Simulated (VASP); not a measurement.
AgF (relaxed from the rock salt structure, space group Fm-3m) relaxed at rising pressure, in one space group throughout; other phases were not tried. The pressures are those reached. Level of theory: PBEsol GGA, VASP's PBE PAW potentials (set 64) (plane waves; VASP).

```json
[
 {"P (GPa)": "-0.05", "V (Å³/atom)": "14.528", "k-mesh": "13×13×13"},
 {"P (GPa)": "5.00", "V (Å³/atom)": "13.736", "k-mesh": "13×13×13"},
 {"P (GPa)": "10.00", "V (Å³/atom)": "13.158", "k-mesh": "13×13×13"},
 {"P (GPa)": "19.82", "V (Å³/atom)": "12.314", "k-mesh": "14×14×14"},
 {"P (GPa)": "29.73", "V (Å³/atom)": "11.697", "k-mesh": "14×14×14"}
]
```

A change of mesh leaves a small step in the series.

**Question.** Fit an equation of state and predict the volume at 44.96 GPa.

**Answer.** Least squares on the third-order Birch-Murnaghan form, P = (3B0/2)(y⁷ − y⁵)[1 + (3/4)(B′ − 4)(y² − 1)] with y = (V0/V)^(1/3), gives V0 = 14.517 Å³/atom, B0 = 79 GPa and B′ = 5.2, and so 10.993 Å³/atom. The run gave 11.008 Å³/atom, +0.1 % from the fit.

Pressures at which the relaxation failed are left out.

The structure was generated: AgF was put into the rock salt type (Fm-3m), which need not be its known phase.
